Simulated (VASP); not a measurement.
Level of theory: revTPSS meta-GGA, VASP's PBE PAW potentials (set 64) (plane waves; VASP 6.6.1).

VASP input:

**INCAR**
```
ALGO = Normal
EDIFF = 1E-6
EDIFFG = -0.01
ENCUT = 520
IBRION = 2
ISIF = 3
ISMEAR = 0
LASPH = T
LCHARG = F
LMIXTAU = T
LREAL = F
LWAVE = F
METAGGA = RTPSS
NELM = 100
NSW = 60
PREC = Accurate
SIGMA = 0.05
SYSTEM = LiH
```

**POSCAR**
```
LiH
1
    0.0000000000     2.0400000000     2.0400000000
    2.0400000000     0.0000000000     2.0400000000
    2.0400000000     2.0400000000     0.0000000000
Li H
1 1
Direct
  0.0000000000   0.0000000000   0.0000000000
  0.5000000000   0.5000000000   0.5000000000
```

**KPOINTS**
```
Automatic mesh
0
Gamma
10 10 10
0 0 0
```

POTCAR, in this order: Li_sv H (PBE.64 set). Program: vasp_std.

The resulting files:

**OSZICAR**
```
       N       E                     dE             d eps       ncg     rms          rms(c)
DAV:   1     0.146993026045E+02    0.14699E+02   -0.10128E+06   564   0.385E+06
DAV:   2    -0.173601799178E+03   -0.18830E+03   -0.17464E+03  1086   0.153E+02
DAV:   3    -0.168338772281E+04   -0.15098E+04   -0.17299E+04  1068   0.228E+02
DAV:   4    -0.149100862665E+02    0.16685E+04   -0.54278E+02  1062   0.649E+02
DAV:   5    -0.856006417998E+01    0.63500E+01   -0.35184E+01   990   0.201E+01    0.175E+00
DAV:   6    -0.663968363877E+01    0.19204E+01   -0.56498E+00   576   0.247E+01    0.195E+00
DAV:   7    -0.614804870660E+01    0.49163E+00   -0.29024E-01   858   0.592E+00    0.202E+00
DAV:   8    -0.493082999966E+01    0.12172E+01   -0.92687E-01   774   0.526E+00    0.123E+00
DAV:   9    -0.828313227823E+01   -0.33523E+01   -0.72419E-01   564   0.115E+01    0.132E+00
DAV:  10    -0.724866526114E+01    0.10345E+01   -0.23506E+00   846   0.165E+01    0.578E-01
DAV:  11    -0.730849925203E+01   -0.59834E-01   -0.23253E-01   576   0.670E+00    0.499E-01
DAV:  12    -0.729953591708E+01    0.89633E-02   -0.71862E-03   666   0.127E+00    0.441E-01
DAV:  13    -0.727211995236E+01    0.27416E-01   -0.39613E-02   570   0.224E+00    0.206E-01
DAV:  14    -0.730775281208E+01   -0.35633E-01   -0.97969E-02   594   0.418E+00    0.284E-01
DAV:  15    -0.730017114427E+01    0.75817E-02   -0.14348E-02   576   0.152E+00    0.161E-01
DAV:  16    -0.730138017704E+01   -0.12090E-02   -0.52775E-04   714   0.359E-01    0.131E-01
DAV:  17    -0.730416402344E+01   -0.27838E-02   -0.10326E-03   660   0.501E-01    0.119E-01
DAV:  18    -0.730697081789E+01   -0.28068E-02   -0.21342E-03   798   0.770E-01    0.678E-02
DAV:  19    -0.730801686581E+01   -0.10460E-02   -0.11544E-03   630   0.632E-01    0.237E-02
DAV:  20    -0.730758941289E+01    0.42745E-03   -0.13464E-03   594   0.596E-01    0.235E-02
DAV:  21    -0.730803735865E+01   -0.44795E-03   -0.45677E-04   564   0.312E-01    0.195E-02
DAV:  22    -0.730802972945E+01    0.76292E-05   -0.40214E-05   648   0.540E-02    0.101E-02
DAV:  23    -0.730804362867E+01   -0.13899E-04   -0.75575E-06   588   0.317E-02    0.694E-03
DAV:  24    -0.730807531008E+01   -0.31681E-04   -0.56757E-05   576   0.124E-01    0.273E-03
DAV:  25    -0.730807057295E+01    0.47371E-05   -0.45567E-06   738   0.370E-02    0.221E-03
DAV:  26    -0.730807459696E+01   -0.40240E-05   -0.44671E-06   564   0.278E-02    0.299E-03
DAV:  27    -0.730807403783E+01    0.55913E-06   -0.31587E-07   606   0.986E-03
   1 F= -.73080740E+01 E0= -.73080740E+01  d E =-.730807E+01
       N       E                     dE             d eps       ncg     rms          rms(c)
DAV:   1    -0.732439601979E+01   -0.16321E-01   -0.50415E-02   594   0.245E+00    0.444E-01
DAV:   2    -0.731858656841E+01    0.58095E-02   -0.99067E-03   594   0.131E+00    0.310E-01
DAV:   3    -0.732494154062E+01   -0.63550E-02   -0.53981E-03   564   0.101E+00    0.187E-02
DAV:   4    -0.731862857337E+01    0.63130E-02   -0.12823E-02   624   0.129E+00    0.583E-02
DAV:   5    -0.731854349830E+01    0.85075E-04   -0.11200E-03   564   0.510E-01    0.487E-02
DAV:   6    -0.731818776854E+01    0.35573E-03   -0.78765E-04   582   0.334E-01    0.229E-02
DAV:   7    -0.731856578853E+01   -0.37802E-03   -0.15802E-03   576   0.613E-01    0.323E-02
DAV:   8    -0.731855189542E+01    0.13893E-04   -0.13916E-04   564   0.175E-01    0.247E-02
DAV:   9    -0.731855030163E+01    0.15938E-05   -0.29790E-06   828   0.172E-02    0.234E-02
DAV:  10    -0.731847599857E+01    0.74303E-04   -0.60776E-05   564   0.107E-01    0.176E-02
DAV:  11    -0.731851825597E+01   -0.42257E-04   -0.31789E-05   564   0.101E-01    0.137E-02
DAV:  12    -0.731850296994E+01    0.15286E-04   -0.43598E-06   576   0.244E-02    0.106E-02
DAV:  13    -0.731849584739E+01    0.71225E-05   -0.16474E-06   660   0.131E-02    0.808E-03
DAV:  14    -0.731850625107E+01   -0.10404E-04   -0.30757E-06   564   0.315E-02    0.675E-03
DAV:  15    -0.731851065200E+01   -0.44009E-05   -0.23350E-06   618   0.309E-02    0.350E-03
DAV:  16    -0.731851200032E+01   -0.13483E-05   -0.66595E-07   564   0.169E-02    0.185E-03
DAV:  17    -0.731851204122E+01   -0.40896E-07   -0.69231E-07   570   0.170E-02
   2 F= -.73185120E+01 E0= -.73185120E+01  d E =-.104380E-01
       N       E                     dE             d eps       ncg     rms          rms(c)
DAV:   1    -0.742264251603E+01   -0.10413E+00   -0.44744E-01   582   0.665E+00    0.123E+00
DAV:   2    -0.734692370250E+01    0.75719E-01   -0.32726E-01   822   0.434E+00    0.121E+00
DAV:   3    -0.744270338525E+01   -0.95780E-01   -0.36091E-01   768   0.414E+00    0.268E-01
DAV:   4    -0.734267960158E+01    0.10002E+00   -0.40991E-01   654   0.474E+00    0.386E-01
DAV:   5    -0.733236524629E+01    0.10314E-01   -0.14979E-02   684   0.164E+00    0.246E-01
DAV:   6    -0.733124163416E+01    0.11236E-02   -0.44888E-03   738   0.622E-01    0.177E-01
DAV:   7    -0.733053076241E+01    0.71087E-03   -0.21501E-03   864   0.666E-01    0.121E-01
DAV:   8    -0.733237994521E+01   -0.18492E-02   -0.11757E-03   594   0.464E-01    0.119E-01
DAV:   9    -0.733239667505E+01   -0.16730E-04   -0.36167E-05   804   0.692E-02    0.124E-01
DAV:  10    -0.733368759150E+01   -0.12909E-02   -0.11949E-03   810   0.624E-01    0.836E-02
DAV:  11    -0.733380608765E+01   -0.11850E-03   -0.10938E-04   564   0.203E-01    0.535E-02
DAV:  12    -0.733379309299E+01    0.12995E-04   -0.38273E-06   654   0.301E-02    0.493E-02
DAV:  13    -0.733375781524E+01    0.35278E-04   -0.29337E-06   606   0.236E-02    0.426E-02
DAV:  14    -0.733427550118E+01   -0.51769E-03   -0.11470E-03   600   0.545E-01    0.360E-02
DAV:  15    -0.733420473885E+01    0.70762E-04   -0.75689E-05   564   0.103E-01    0.246E-02
DAV:  16    -0.733420936765E+01   -0.46288E-05   -0.44372E-06   696   0.348E-02    0.193E-02
DAV:  17    -0.733425605578E+01   -0.46688E-04   -0.52635E-05   606   0.141E-01    0.115E-02
DAV:  18    -0.733426422816E+01   -0.81724E-05   -0.10047E-05   714   0.629E-02    0.734E-03
DAV:  19    -0.733426269822E+01    0.15299E-05   -0.27703E-06   564   0.332E-02    0.302E-03
DAV:  20    -0.733426249879E+01    0.19943E-06   -0.14507E-06   630   0.239E-02
   3 F= -.73342625E+01 E0= -.73342625E+01  d E =-.261885E-01
       N       E                     dE             d eps       ncg     rms          rms(c)
DAV:   1    -0.733491109236E+01   -0.64839E-03   -0.74199E-03   594   0.108E+00    0.162E-01
DAV:   2    -0.733439757586E+01    0.51352E-03   -0.18490E-03   576   0.553E-01    0.118E-01
DAV:   3    -0.733459701241E+01   -0.19944E-03   -0.16413E-03   708   0.536E-01    0.169E-02
DAV:   4    -0.733416372247E+01    0.43329E-03   -0.30971E-03   564   0.732E-01    0.202E-02
DAV:   5    -0.733435068680E+01   -0.18696E-03   -0.72330E-04   564   0.369E-01    0.748E-03
DAV:   6    -0.733440749821E+01   -0.56811E-04   -0.63352E-04   588   0.325E-01    0.101E-02
DAV:   7    -0.733441086966E+01   -0.33715E-05   -0.11466E-04   564   0.161E-01    0.947E-04
DAV:   8    -0.733441260074E+01   -0.17311E-05   -0.52927E-06   768   0.334E-02    0.247E-03
DAV:   9    -0.733441304453E+01   -0.44378E-06   -0.36506E-07   594   0.895E-03
   4 F= -.73344130E+01 E0= -.73344130E+01  d E =-.263390E-01
```

OUTCAR:
```
------------------------ aborting loop because EDIFF is reached ----------------------------------------
  FORCE on cell =-STRESS in cart. coord.  units (eV):
  Direction    XX          YY          ZZ          XY          YZ          ZX
  --------------------------------------------------------------------------------------
  Total        0.0031677      0.0031677      0.0031677      0.0000000      0.0000000     -0.0000000
  in kB        0.3401956      0.3401956      0.3401956      0.0000000      0.0000000     -0.0000000
  external PRESSURE =       0.3401956 kB  Pullay stress =       0.0000000 kB
  volume of cell :       14.92
      direct lattice vectors                 reciprocal lattice vectors
    -0.000000000  1.953888181  1.953888181    -0.255900007  0.255900007  0.255900007
     1.953888181 -0.000000000  1.953888181     0.255900007 -0.255900007  0.255900007
     1.953888181  1.953888181  0.000000000     0.255900007  0.255900007 -0.255900007
  FREE ENERGIE OF THE ION-ELECTRON SYSTEM (eV)
  ---------------------------------------------------
  free  energy   TOTEN  =        -7.3344130445 eV

  energy  without entropy=       -7.3344130445  energy(sigma->0) =       -7.33441304

 reached required accuracy - stopping structural energy minimisation
```
(Selected blocks of OUTCAR.)

**CONTCAR**
```
LiH
   1.00000000000000
    -0.0000000000000000    1.9538881810349726    1.9538881810349726
     1.9538881810349726   -0.0000000000000000    1.9538881810349726
     1.9538881810349726    1.9538881810349726    0.0000000000000000
  Li              H
     1     1
Direct
     0.0000000000000000    1.0000000000000000    0.0000000000000000
     0.5000000000000000    0.5000000000000000    0.5000000000000000
```

Energy and stress use the plane-wave basis of the starting cell.

The compound is LiH in the rock salt structure. This run relaxes it. Symmetry was kept, so distortions that lower it aren't found.
